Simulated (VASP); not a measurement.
# SrNbO3 (Pm-3m) in VASP: single point with r2SCAN

Aim: the single point of SrNbO3 with r2SCAN.

Everything below comes from runs of VASP 6.6.1. Logs are shortened: lines on timing, memory, paths and dates and some standing lists are left out, and cuts for length are marked.

## Step 1: The cell of the first run

The structure is cubic, space group Pm-3m (No. 221). The conventional cell has a = 4.018 Å, b = 4.018 Å, c = 4.018 Å, α = 90.00°, β = 90.00°, γ = 90.00°. Nb (site symmetry m-3m) has 6 O at 2.01 Å within 2.7 Å. Within 2.7 Å of O (site symmetry 4/mmm) lie 2 Nb at 2.01 Å. Sr (site symmetry m-3m) has 12 O at 2.84 Å and 8 Nb at 3.48 Å within 3.7 Å.

## Step 2: Single point, r2SCAN, collinear spin

Contents of POSCAR:

```
SrNbO3
1.0
    4.0176861200      0.0000000000      0.0000000000
    0.0000000000      4.0176861200      0.0000000000
    0.0000000000      0.0000000000      4.0176861200
Nb O Sr
1 3 1
Direct
    0.0000000000      0.0000000000      0.0000000000
    0.5000000000      0.0000000000      0.0000000000
    0.0000000000      0.5000000000      0.0000000000
    0.0000000000      0.0000000000      0.5000000000
    0.5000000000      0.5000000000      0.5000000000
```

Contents of INCAR.step1:

```
SYSTEM = SrNbO3
PREC = Accurate
ENCUT = 520
ISMEAR = -1
SIGMA = 0.0277
LREAL = .False.
LASPH = .True.
NELM = 150
ISPIN = 2
MAGMOM = 0.38 0.01 0.01 0.01 0.01
LMAXMIX = 4
NBANDS = 32
GGA = PE
ALGO = Normal
EDIFF = 1E-4
LWAVE = .True.
LCHARG = .False.
```

Contents of INCAR.step2:

```
SYSTEM = SrNbO3
PREC = Accurate
ENCUT = 520
EDIFF = 1E-6
ISMEAR = -1
SIGMA = 0.0277
LREAL = .False.
LASPH = .True.
NELM = 150
ALGO = Normal
ISIF = 2
LWAVE = .False.
LCHARG = .True.
ISPIN = 2
MAGMOM = 0.38 0.01 0.01 0.01 0.01
LORBIT = 11
LMAXMIX = 4
METAGGA = R2SCAN
LMIXTAU = .True.
LELF = .True.
LVHAR = .True.
NBANDS = 32
ISTART = 1
```

Contents of KPOINTS:

```
regular mesh
0
Gamma
  5 5 5
  0 0 0
```

Potentials or basis: VASP PAW PBE potentials, release 64 (Nb_sv, O, Sr_sv).

The run is started by

```sh
$ cat potpaw_PBE.64/Nb_sv/POTCAR potpaw_PBE.64/O/POTCAR potpaw_PBE.64/Sr_sv/POTCAR > POTCAR
$ cp INCAR.step1 INCAR
$ mpirun -np 1 vasp_std > vasp.out
$ cp INCAR.step2 INCAR
$ mpirun -np 1 vasp_std > vasp.out
```

OUTCAR:

```text
SYSTEM = SrNbO3
   PREC = Accurate
   ENCUT = 520
   EDIFF = 1E-6
   ISMEAR = -1
   LREAL = .False.
   LASPH = .True.
   NELM = 150
   ISIF = 2
   ISPIN = 2
   LORBIT = 11
   METAGGA = R2SCAN
   ISTART = 1

 ion  position               nearest neighbor table
   1  0.000  0.000  0.000-   2 2.01   3 2.01   4 2.01   4 2.01   3 2.01   2 2.01   5 3.48   5 3.48
                             5 3.48   5 3.48   5 3.48   5 3.48   5 3.48   5 3.48
   2  0.500  0.000  0.000-   1 2.01   1 2.01   5 2.84   5 2.84   5 2.84   5 2.84
   3  0.000  0.500  0.000-   1 2.01   1 2.01   5 2.84   5 2.84   5 2.84   5 2.84
   4  0.000  0.000  0.500-   1 2.01   1 2.01   5 2.84   5 2.84   5 2.84   5 2.84
   5  0.500  0.500  0.500-   2 2.84   3 2.84   4 2.84   2 2.84   3 2.84   2 2.84   4 2.84   2 2.84
                             3 2.84   4 2.84   3 2.84   4 2.84   1 3.48   1 3.48   1 3.48   1 3.48

  LATTYP: Found a simple cubic cell.
 ALAT       =     4.0176861200

  Lattice vectors:

 A1 = (   4.0176861200,   0.0000000000,   0.0000000000)
 A2 = (   0.0000000000,   4.0176861200,   0.0000000000)
 A3 = (   0.0000000000,   0.0000000000,   4.0176861200)

Analysis of symmetry for initial positions (statically):
=====================================================================
 Subroutine PRICEL returns:
 Original cell was already a primitive cell.

 Routine SETGRP: Setting up the symmetry group for a
 simple cubic supercell.

 Subroutine GETGRP returns: Found 48 space group operations
 (whereof 48 operations were pure point group operations)
 out of a pool of 48 trial point group operations.

The static configuration has the point symmetry O_h .

Analysis of symmetry for dynamics (positions and initial velocities):
=====================================================================
 Subroutine PRICEL returns:
 Original cell was already a primitive cell.

 Routine SETGRP: Setting up the symmetry group for a
 simple cubic supercell.

 Subroutine GETGRP returns: Found 48 space group operations
 (whereof 48 operations were pure point group operations)
 out of a pool of 48 trial point group operations.

The dynamic configuration has the point symmetry O_h .

Analysis of structural, dynamic, and magnetic symmetry:
=====================================================================
 Subroutine PRICEL returns:
 Original cell was already a primitive cell.

 Routine SETGRP: Setting up the symmetry group for a
 simple cubic supercell.

 Subroutine GETGRP returns: Found 48 space group operations
 (whereof 48 operations were pure point group operations)
 out of a pool of 48 trial point group operations.

The overall configuration has the point symmetry O_h .

 Subroutine INISYM returns: Found 48 space group operations
 (whereof 48 operations are pure point group operations),
 and found     1 'primitive' translations

----------------------------------------------------------------------------------------

                                     Primitive cell

  volume of cell :      64.8527

  direct lattice vectors                    reciprocal lattice vectors
     4.017686120  0.000000000  0.000000000     0.248899483  0.000000000  0.000000000
     0.000000000  4.017686120  0.000000000     0.000000000  0.248899483  0.000000000
     0.000000000  0.000000000  4.017686120     0.000000000  0.000000000  0.248899483

  length of vectors
     4.017686120  4.017686120  4.017686120     0.248899483  0.248899483  0.248899483

  position of ions in fractional coordinates (direct lattice)
     0.000000000  0.000000000  0.000000000
     0.500000000  0.000000000  0.000000000
     0.000000000  0.500000000  0.000000000
     0.000000000  0.000000000  0.500000000
     0.500000000  0.500000000  0.500000000

  ion indices of the primitive-cell ions
   primitive index   ion index
                 1           1
                 2           2
                 3           3
                 4           4
                 5           5

----------------------------------------------------------------------------------------
[... 28 lines left out ...]
  0.200000  0.000000  0.000000      6.000000
  0.400000  0.000000  0.000000      6.000000
  0.200000  0.200000  0.000000     12.000000
  0.400000  0.200000  0.000000     24.000000
  0.400000  0.400000  0.000000     12.000000
  0.200000  0.200000  0.200000      8.000000
  0.400000  0.200000  0.200000     24.000000
  0.400000  0.400000  0.200000     24.000000
  0.400000  0.400000  0.400000      8.000000
   k-points           NKPTS =     10   k-points in BZ     NKDIM =     10   number of bands    NBANDS=     32
   number of dos      NEDOS =    301   number of ions     NIONS =      5
   total plane-waves  NPLWV =  27000
   dimension x,y,z NGX =    30 NGY =   30 NGZ =   30
   dimension x,y,z NGXF=    60 NGYF=   60 NGZF=   60
   ions per type =               1   3   1
   NGX,Y,Z   is equivalent  to a cutoff of  12.41, 12.41, 12.41 a.u.
   NGXF,Y,Z  is equivalent  to a cutoff of  24.83, 24.83, 24.83 a.u.
 SYSTEM =  SrNbO3
   PREC   = accura    normal or accurate (medium, high low for compatibility)
   ISTART =      1    job   : 0-new  1-cont  2-samecut
   ICHARG =      0    charge: 1-file 2-atom 10-const
   ISPIN  =      2    spin polarized calculation?
   LNONCOLLINEAR =      F non collinear calculations
   LSORBIT =      F    spin-orbit coupling
   LASPH  =      T    aspherical Exc in radial PAW
   ENCUT  =  520.0 eV  38.22 Ry    6.18 a.u.   7.47  7.47  7.47*2*pi/ulx,y,z
   NELM   =    150;   NELMIN=  2; NELMDL=  0     # of ELM steps
   EDIFF  = 0.1E-05   stopping-criterion for ELM
   LREAL  =      F    real-space projection
   EDIFFG = 0.1E-04   stopping-criterion for IOM
   NSW    =      0    number of steps for IOM
   IBRION =     -1    ionic relax: 0-MD 1-quasi-New 2-CG
   NFREE  =      0    steps in history (QN), initial steepest desc. (CG)
   ISIF   =      2    stress and relaxation
   ISYM   =      2    0-nonsym 1-usesym 2-fastsym
   POTIM  = 0.5000    time-step for ionic-motion
   TEBEG  =    0.0;   TEEND  =   0.0 temperature during run
   PSTRESS=    0.0 pullay stress
   NELECT =      41.0000    total number of electrons
   NUPDOWN=      -1.0000    fix difference up-down
   EMIN   =  10.00;   EMAX   =-10.00  energy-range for DOS
   EFERMI =   0.00;   METHOD = LEGACY
   ISMEAR =    -1;   SIGMA  =   0.03  broadening in eV -4-tet -1-fermi 0-gaus
   EFERMI_NEDOS =   21; number of points for ismear=-14 and -15
   IALGO  =     38    algorithm
   IMIX   =      4    mixing-type and parameters
     AMIX     =   0.40;   BMIX     =  1.00
     AMIX_MAG =   1.60;   BMIX_MAG =  1.00
  volume/ion in A,a.u.               =      12.97        87.53
  Fermi-wavevector in a.u.,A,eV,Ry     =   1.405055  2.655170 26.860358  1.974181
  Thomas-Fermi vector in A             =   2.527555
   LORBIT       =     11    0 simple, 1 ext, 2 COOP (PROOUT), +10 PAW based schemes
   METAGGA = R2SCAN    functional components
   LHFCALC =     F    Hartree Fock is set to
   AEXX    =    0.0000 exact exchange contribution
   IVDW    =     0    specifies the selected vdW correction
   LEPSILON=     F    determine dielectric tensor
   LRPA    =     F    only Hartree local field effects (RPA)
 spin polarized calculation
  energy-cutoff  :      520.00
  volume of cell :       64.85
 maximum number of plane-waves:      1763
 NGX is ok and might be reduce to    30
   NGX = 15   NGY = 15   NGZ = 15

 number of electron      40.9999978 magnetization       0.2003684

 Free energy of the ion-electron system (eV)
  ---------------------------------------------------
  ext. energy  EPLUGINS =         0.00000000
  ---------------------------------------------------
  free energy    TOTEN  =       -73.37982348 eV

  energy without entropy =      -73.37530329  energy(sigma->0) =      -73.37756339

 E-fermi :   8.0510     XC(G=0): -11.7962

 val. band max:        8.0417827431   @ k =   0.2000   0.2000   0.0000
 cond. band min:       8.0949211040   @ k =   0.4000   0.2000   0.0000
 fundamental gap:      0.0531383609
 Fermi energy:         8.0509998530

 spin component 1

 k-point     1 :       0.0000    0.0000    0.0000
  band No.  band energies     occupation
      1     -50.7425      1.00000
      2     -30.0425      1.00000
      3     -26.2232      1.00000
      4     -26.2232      1.00000
      5     -26.2232      1.00000
      6     -14.0390      1.00000
[... 339 lines left out ...]
     31      16.1060      0.00000
     32      17.8892      0.00000
 Fermi energy:         8.0509998530

 spin component 2

 k-point     1 :       0.0000    0.0000    0.0000
  band No.  band energies     occupation
      1     -50.6014      1.00000
      2     -30.0428      1.00000
      3     -26.0602      1.00000
      4     -26.0602      1.00000
      5     -26.0602      1.00000
      6     -14.0302      1.00000
[... 339 lines left out ...]
     31      16.1652      0.00000
     32      17.9116      0.00000

------------------------ aborting loop because EDIFF is reached ----------------------------------------

  FORCE on cell =-STRESS in cart. coord.  units (eV):
  Direction    XX          YY          ZZ          XY          YZ          ZX
  --------------------------------------------------------------------------------------
  -------------------------------------------------------------------------------------
  Total        1.3402001      1.3402001      1.3402001     -0.0000000      0.0000000      0.0000000
  in kB       33.1094689     33.1094689     33.1094689     -0.0000000      0.0000000      0.0000000
  external PRESSURE =      33.1094689 kB  Pullay stress =       0.0000000 kB

 VOLUME and BASIS-vectors are now :
 -----------------------------------------------------------------------------
  energy-cutoff  :      520.00
  volume of cell :       64.85
      direct lattice vectors                 reciprocal lattice vectors
     4.017686120  0.000000000  0.000000000     0.248899483  0.000000000  0.000000000
     0.000000000  4.017686120  0.000000000     0.000000000  0.248899483  0.000000000
     0.000000000  0.000000000  4.017686120     0.000000000  0.000000000  0.248899483

 POSITION                                       TOTAL-FORCE (eV/Angst)
 -----------------------------------------------------------------------------------
      0.00000      0.00000      0.00000         0.000000      0.000000      0.000000
      2.00884      0.00000      0.00000         0.000000      0.000000      0.000000
      0.00000      2.00884      0.00000         0.000000      0.000000      0.000000
      0.00000      0.00000      2.00884         0.000000      0.000000      0.000000
      2.00884      2.00884      2.00884         0.000000      0.000000      0.000000
 -----------------------------------------------------------------------------------
    total drift:                                0.000000     -0.000000      0.000000

  FREE ENERGIE OF THE ION-ELECTRON SYSTEM (eV)
  ---------------------------------------------------
  free  energy   TOTEN  =       -73.3798234809 eV

  energy  without entropy=      -73.3753032945  energy(sigma->0) =      -73.37756339

 total charge

# of ion       s       p       d       tot
------------------------------------------
    1        2.184   6.118   2.209  10.511
    2        1.567   3.530   0.000   5.096
    3        1.567   3.530   0.000   5.096
    4        1.567   3.530   0.000   5.096
    5        1.994   5.870   0.173   8.036
--------------------------------------------------
tot          8.877  22.577   2.381  33.835

 magnetization (x)

# of ion       s       p       d       tot
------------------------------------------
    1        0.001   0.001   0.158   0.160
    2       -0.000   0.000   0.000   0.000
    3       -0.000   0.000   0.000   0.000
    4       -0.000   0.000   0.000   0.000
    5       -0.000  -0.000   0.000  -0.000
--------------------------------------------------
tot          0.001   0.002   0.158   0.160
```

Wall time 2.4 min (1 thread of Intel Xeon 8259CL, shared host); peak memory 0.22 GiB.

Results:

```yaml
Free_energy: -73.3798 eV
Pressure: 3.3 GPa
Net_moment: 0.20 μB per cell
Site_moments: Nb +0.16; O +0.00; Sr -0.00 μB
Valence_electrons_inside_the_program's_atomic_spheres: Nb 10.51; O 5.10; Sr 8.04
```

Caveat: the cell stands under pressure; a moment this small can come from the mesh or the smearing; the PAW data sets were made with another functional, which shifts forces and pressure a little.
